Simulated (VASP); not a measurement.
# LuBi2ClO4 (P1) in VASP: further runs

The runs below take LuBi2ClO4 through single point, with PBE.

Everything below comes from runs of VASP 6.6.1. Logs are shortened: lines on timing, memory, paths and dates and some standing lists are left out, and cuts for length are marked.

### Step 1. Starting point

The typed cell holds 8 atoms: a = 3.855 Å, b = 3.922 Å, c = 8.945 Å, α = 88.93°, β = 87.77°, γ = 90.79°.

The cell was built by a generator and needn't be a form met in nature.

### Step 2. Single point, PBE

INCAR

```
PREC = Accurate ; ENCUT = 520
EDIFF = 1E-6 ; ISMEAR = -1
SIGMA = 0.1 ; LREAL = False
LASPH = True ; NELM = 100
ALGO = Fast ; ISIF = 2
LWAVE = False ; LCHARG = False
GGA = PE ; NBANDS = 53
```

KPOINTS

```
regular mesh
0
Gamma
  4 4 2
```

POSCAR

```
LuBi2ClO4
1.0
    3.8539940000     -0.0270510000      0.0751160000
   -0.0270510000      3.9220010000      0.0365930000
    0.1739970000      0.0847630000      8.9426610000
Cl Lu O Bi
1 1 4 2
Direct
    0.9433433084      0.9686258540      0.4970306823
    0.0225912372      0.0083816614      0.9813861139
    0.4837657374      0.0310820554      0.8504948434
    0.9615944408      0.5212344302      0.8397311874
    0.5130002978      0.9588100618      0.1423398173
    0.0083914564      0.5119786537      0.1468353583
    0.4709329822      0.5368606871      0.7241373742
    0.5089283339      0.4785619817      0.2759865683
```

Potentials or basis: VASP PAW PBE potentials, release 64 (Cl, Lu, O, Bi_d).

On the command line:

```console
cat potpaw_PBE.64/Cl/POTCAR potpaw_PBE.64/Lu/POTCAR potpaw_PBE.64/O/POTCAR potpaw_PBE.64/Bi_d/POTCAR > POTCAR
mpirun -np 1 vasp_std > vasp.out
```

OUTCAR:

```text
PREC = Accurate
   ENCUT = 520
   EDIFF = 1E-6
   ISMEAR = -1
   LREAL = False
   LASPH = True
   NELM = 100
   ISIF = 2
   GGA = PE

 ion  position               nearest neighbor table
   1  0.943  0.969  0.497-   7 3.13   8 3.27
   2  0.023  0.008  0.981-   3 2.09   4 2.33   4 2.38   5 2.39   6 2.42   3 2.43   5 2.43   6 2.49
                             7 3.41   7 3.46   7 3.70   8 3.76   8 3.79   7 3.80   8 3.80
   3  0.484  0.031  0.850-   2 2.09   7 2.26   7 2.27   2 2.43
   4  0.962  0.521  0.840-   7 2.18   7 2.19   2 2.33   2 2.38
   5  0.513  0.959  0.142-   8 2.21   8 2.38   2 2.39   2 2.43
   6  0.008  0.512  0.147-   8 2.21   8 2.29   2 2.42   2 2.49
   7  0.471  0.537  0.724-   4 2.18   4 2.19   3 2.26   3 2.27   1 3.13   2 3.41   2 3.46   2 3.70
                             2 3.80
   8  0.509  0.479  0.276-   6 2.21   5 2.21   6 2.29   5 2.38   1 3.27   2 3.76   2 3.79   2 3.80

  LATTYP: Found a triclinic cell.
 ALAT       =     3.8548208677
 B/A-ratio  =     2.2563645601
 C/A-ratio  =     3.2903294535
 COS(alpha) =     0.0032019880
 COS(beta)  =     0.3228362306
 COS(gamma) =     0.8925732756

  Lattice vectors:

 A1 = (  -3.8539940000,   0.0270510000,  -0.0751160000)
 A2 = (  -7.7350390000,   3.9761030000,  -0.1136390000)
 A3 = (  -3.9738890000,  -7.9017140000,  -9.0909630000)

Analysis of symmetry for initial positions (statically):
=====================================================================
 Subroutine PRICEL returns:
 Original cell was already a primitive cell.

 Routine SETGRP: Setting up the symmetry group for a
 triclinic supercell.

 Subroutine GETGRP returns: Found  1 space group operations
 (whereof  1 operations were pure point group operations)
 out of a pool of  2 trial point group operations.

The static configuration has the point symmetry C_1 .

Analysis of symmetry for dynamics (positions and initial velocities):
=====================================================================
 Subroutine PRICEL returns:
 Original cell was already a primitive cell.

 Routine SETGRP: Setting up the symmetry group for a
 triclinic supercell.

 Subroutine GETGRP returns: Found  1 space group operations
 (whereof  1 operations were pure point group operations)
 out of a pool of  2 trial point group operations.

The dynamic configuration has the point symmetry C_1 .

 Subroutine INISYM returns: Found  1 space group operations
 (whereof  1 operations are pure point group operations),
 and found     1 'primitive' translations

----------------------------------------------------------------------------------------

                                     Primitive cell

  volume of cell :     135.1015

  direct lattice vectors                    reciprocal lattice vectors
     3.853994000 -0.027051000  0.075116000     0.259582762  0.001837692 -0.005068110
    -0.027051000  3.922001000  0.036593000     0.001837692  0.255007449 -0.002452844
     0.173997000  0.084763000  8.942661000    -0.002187947 -0.001058916  0.111876147

  length of vectors
     3.854820868  3.922264990  8.944755194     0.259638736  0.255025866  0.111902550

  position of ions in fractional coordinates (direct lattice)
     0.943343308  0.968625854  0.497030682
     0.022591237  0.008381661  0.981386114
     0.483765737  0.031082055  0.850494843
     0.961594441  0.521234430  0.839731187
     0.513000298  0.958810062  0.142339817
     0.008391456  0.511978654  0.146835358
     0.470932982  0.536860687  0.724137374
     0.508928334  0.478561982  0.275986568

  ion indices of the primitive-cell ions
   primitive index   ion index
                 1           1
                 2           2
                 3           3
                 4           4
                 5           5
                 6           6
                 7           7
                 8           8

----------------------------------------------------------------------------------------

 KPOINTS: regular mesh

Automatic generation of k-mesh.
 Grid dimensions read from file:
 generate k-points for:    4    4    2

 Generating k-lattice:

  Cartesian coordinates                     Fractional coordinates (reciprocal lattice)
     0.064895691  0.000459423 -0.001267028     0.250000000 -0.000000000  0.000000000
     0.000459423  0.063751862 -0.000613211    -0.000000000  0.250000000  0.000000000
    -0.001093973 -0.000529458  0.055938073    -0.000000000  0.000000000  0.500000000

  Length of vectors
     0.064909684  0.063756467  0.055951275

  Shift w.r.t. Gamma in fractional coordinates (k-lattice)
     0.000000000  0.000000000  0.000000000

 Subroutine IBZKPT returns following result:
 ===========================================

 Found     20 irreducible k-points:

 Following reciprocal coordinates:
            Coordinates               Weight
  0.000000  0.000000  0.000000      1.000000
  0.250000 -0.000000  0.000000      2.000000
  0.500000 -0.000000  0.000000      1.000000
 -0.000000  0.250000  0.000000      2.000000
  0.250000  0.250000  0.000000      2.000000
  0.500000  0.250000 -0.000000      2.000000
[... 12 lines left out ...]
  0.250000  0.500000  0.500000      2.000000
  0.500000  0.500000  0.500000      1.000000
   k-points           NKPTS =     20   k-points in BZ     NKDIM =     20   number of bands    NBANDS=     53
   number of dos      NEDOS =    301   number of ions     NIONS =      8
   total plane-waves  NPLWV =  63000
   dimension x,y,z NGX =    30 NGY =   30 NGZ =   70
   dimension x,y,z NGXF=    60 NGYF=   60 NGZF=  140
   ions per type =               1   1   4   2
   NGX,Y,Z   is equivalent  to a cutoff of  12.94, 12.72, 13.01 a.u.
   NGXF,Y,Z  is equivalent  to a cutoff of  25.88, 25.43, 26.02 a.u.
 SYSTEM =  unknown system
   PREC   = accura    normal or accurate (medium, high low for compatibility)
   ISTART =      0    job   : 0-new  1-cont  2-samecut
   ICHARG =      2    charge: 1-file 2-atom 10-const
   ISPIN  =      1    spin polarized calculation?
   LNONCOLLINEAR =      F non collinear calculations
   LSORBIT =      F    spin-orbit coupling
   LASPH  =      T    aspherical Exc in radial PAW
   ENCUT  =  520.0 eV  38.22 Ry    6.18 a.u.   7.17  7.29 16.63*2*pi/ulx,y,z
   NELM   =    100;   NELMIN=  2; NELMDL= -5     # of ELM steps
   EDIFF  = 0.1E-05   stopping-criterion for ELM
   LREAL  =      F    real-space projection
   EDIFFG = 0.1E-04   stopping-criterion for IOM
   NSW    =      0    number of steps for IOM
   IBRION =     -1    ionic relax: 0-MD 1-quasi-New 2-CG
   NFREE  =      0    steps in history (QN), initial steepest desc. (CG)
   ISIF   =      2    stress and relaxation
   ISYM   =      2    0-nonsym 1-usesym 2-fastsym
   POTIM  = 0.5000    time-step for ionic-motion
   TEBEG  =    0.0;   TEEND  =   0.0 temperature during run
   PSTRESS=    0.0 pullay stress
   NELECT =      86.0000    total number of electrons
   NUPDOWN=      -1.0000    fix difference up-down
   EMIN   =  10.00;   EMAX   =-10.00  energy-range for DOS
   EFERMI =   0.00;   METHOD = LEGACY
   ISMEAR =    -1;   SIGMA  =   0.10  broadening in eV -4-tet -1-fermi 0-gaus
   EFERMI_NEDOS =   21; number of points for ismear=-14 and -15
   IALGO  =     68    algorithm
   IMIX   =      4    mixing-type and parameters
     AMIX     =   0.40;   BMIX     =  1.00
     AMIX_MAG =   1.60;   BMIX_MAG =  1.00
  volume/ion in A,a.u.               =      16.89       113.96
  Fermi-wavevector in a.u.,A,eV,Ry     =   1.408275  2.661255 26.983611  1.983239
  Thomas-Fermi vector in A             =   2.530450
   LORBIT       =      0    0 simple, 1 ext, 2 COOP (PROOUT), +10 PAW based schemes
   GGA     = PE    functional components
   LHFCALC =     F    Hartree Fock is set to
   AEXX    =    0.0000 exact exchange contribution
   IVDW    =     0    specifies the selected vdW correction
   LEPSILON=     F    determine dielectric tensor
   LRPA    =     F    only Hartree local field effects (RPA)
 non-spin polarized calculation
 RMM-DIIS sequential band-by-band and
  energy-cutoff  :      520.00
  volume of cell :      135.10
 maximum number of plane-waves:      3654
 NGX is ok and might be reduce to    30
   NGX = 15   NGY = 15   NGZ = 33

 number of electron      86.0000002 magnetization

 Free energy of the ion-electron system (eV)
  ---------------------------------------------------
  ext. energy  EPLUGINS =         0.00000000
  ---------------------------------------------------
  free energy    TOTEN  =       -49.35015422 eV

  energy without entropy =      -49.34851876  energy(sigma->0) =      -49.34933649

 E-fermi :   5.0994     XC(G=0): -10.4490

 val. band max:        4.6553915700   @ k =   0.5000   0.5000   0.0000
 cond. band min:       5.4683923283   @ k =   0.0000   0.0000   0.0000
 fundamental gap:      0.8130007583
 Fermi energy:         5.0993922464

 k-point     1 :       0.0000    0.0000    0.0000
  band No.  band energies     occupation
      1     -49.5509      2.00000
      2     -20.4870      2.00000
      3     -20.3069      2.00000
      4     -20.2733      2.00000
      5     -18.3817      2.00000
      6     -18.2085      2.00000
[... 45 lines left out ...]
     52      11.6997      0.00000
     53      11.9172      0.00000

 k-point     2 :       0.2500   -0.0000    0.0000
  band No.  band energies     occupation
      1     -49.5494      2.00000
      2     -20.5140      2.00000
      3     -20.3648      2.00000
      4     -20.2890      2.00000
      5     -18.3427      2.00000
      6     -18.2318      2.00000
[... 45 lines left out ...]
     52      12.4011      0.00000
     53      12.7451      0.00000

 k-point     3 :       0.5000   -0.0000    0.0000
  band No.  band energies     occupation
      1     -49.5479      2.00000
      2     -20.6096      2.00000
      3     -20.3682      2.00000
      4     -20.2822      2.00000
      5     -18.3236      2.00000
      6     -18.2538      2.00000
[... 45 lines left out ...]
     52      12.0731      0.00000
     53      12.4771      0.00000
[... 841 lines left out ...]
 k-point    19 :       0.2500    0.5000    0.5000
  band No.  band energies     occupation
      1     -49.5473      2.00000
      2     -20.5049      2.00000
      3     -20.4908      2.00000
      4     -20.3088      2.00000
      5     -18.2945      2.00000
      6     -18.2769      2.00000
[... 45 lines left out ...]
     52      12.4804      0.00000
     53      12.7041      0.00000

 k-point    20 :       0.5000    0.5000    0.5000
  band No.  band energies     occupation
      1     -49.5458      2.00000
      2     -20.5997      2.00000
      3     -20.4956      2.00000
      4     -20.2988      2.00000
      5     -18.3089      2.00000
      6     -18.2735      2.00000
[... 45 lines left out ...]
     52      12.2663      0.00000
     53      12.4606      0.00000

------------------------ aborting loop because EDIFF is reached ----------------------------------------

  FORCE on cell =-STRESS in cart. coord.  units (eV):
  Direction    XX          YY          ZZ          XY          YZ          ZX
  --------------------------------------------------------------------------------------
  -------------------------------------------------------------------------------------
  Total        4.3119213     -0.8932886      2.2387856      1.0333211     -0.5667839     -3.1493027
  in kB       51.1353459    -10.5935661     26.5498998     12.2542196     -6.7215263    -37.3477787
  external PRESSURE =      22.3638932 kB  Pullay stress =       0.0000000 kB

 VOLUME and BASIS-vectors are now :
 -----------------------------------------------------------------------------
  energy-cutoff  :      520.00
  volume of cell :      135.10
      direct lattice vectors                 reciprocal lattice vectors
     3.853994000 -0.027051000  0.075116000     0.259582762  0.001837692 -0.005068110
    -0.027051000  3.922001000  0.036593000     0.001837692  0.255007449 -0.002452844
     0.173997000  0.084763000  8.942661000    -0.002187947 -0.001058916  0.111876147

 POSITION                                       TOTAL-FORCE (eV/Angst)
 -----------------------------------------------------------------------------------
      3.69592      3.81556      4.55108         0.186320      0.108809      0.174791
      0.25760      0.11545      8.77821        -1.711842     -0.059096      2.801127
      2.01157      0.18091      7.64316         0.889686     -0.209811     -1.237030
      3.83799      2.08945      7.60074         0.302083      0.085686      0.620575
      1.97593      3.75864      1.34652        -0.222547      1.062427      0.361953
      0.04404      2.02020      1.33246         0.266931     -0.920303     -0.238637
      1.92645      2.15421      6.53073         0.503221     -0.016629     -1.396109
      1.99648      1.88655      2.52380        -0.213851     -0.051082     -1.086669
 -----------------------------------------------------------------------------------
    total drift:                                0.002912     -0.000682      0.002035

  FREE ENERGIE OF THE ION-ELECTRON SYSTEM (eV)
  ---------------------------------------------------
  free  energy   TOTEN  =       -49.3501542205 eV

  energy  without entropy=      -49.3485187600  energy(sigma->0) =      -49.34933649
```

Run time: 8.2 min. Hardware: 1 thread of Intel Xeon 6975P-C (Granite Rapids), shared host; peak memory 0.35 GiB.

Results:

```
Free energy            : -49.3502 eV
Pressure               : 2.2 GPa
Largest force          : 3.283 eV/Å
Band gap on the k mesh : 0.81 eV, indirect (least direct gap 1.44 eV)
```

Forces on the atoms (eV/Å):
```
Cl   0.186  0.109  0.175
Lu  -1.712 -0.059  2.801
O    0.890 -0.210 -1.237
O    0.302  0.086  0.621
O   -0.223  1.062  0.362
O    0.267 -0.920 -0.239
Bi   0.503 -0.017 -1.396
Bi  -0.214 -0.051 -1.087
```

Levels at points of the mesh, in eV from the valence-band top:
| k point | band 41 | band 42 | band 43 | band 44 | band 45 | band 46 |
| --- | --- | --- | --- | --- | --- | --- |
| (0.00, 0.00, 0.00) | -0.83 | -0.67 | -0.63 | 0.81 | 3.29 | 4.67 |
| (0.50, 0.00, 0.00) | -1.29 | -1.14 | -0.64 | 2.67 | 4.02 | 4.45 |
| (0.00, 0.50, 0.00) | -1.37 | -1.07 | -0.64 | 2.50 | 3.85 | 4.75 |
| (0.50, 0.50, 0.00) | -1.60 | -0.61 | 0.00 | 3.08 | 3.52 | 3.88 |
| (0.00, 0.00, 0.50) | -0.89 | -0.80 | -0.65 | 1.22 | 2.79 | 4.71 |
| (0.50, 0.00, 0.50) | -1.51 | -1.27 | -0.53 | 3.37 | 4.13 | 4.20 |
| (0.00, 0.50, 0.50) | -1.44 | -1.39 | -0.52 | 3.20 | 3.80 | 4.27 |
| (0.50, 0.50, 0.50) | -1.57 | -0.61 | 0.00 | 2.91 | 3.33 | 4.33 |

Caveat: spin-orbit coupling is left out, which as a rule narrows the gap of such compounds by several tenths of an eV; forces of over 1 eV/Å show positions far from the minimum, so gaps and moduli don't describe the material at rest. A k mesh can miss the band edges.

[end of part 1 of 2]
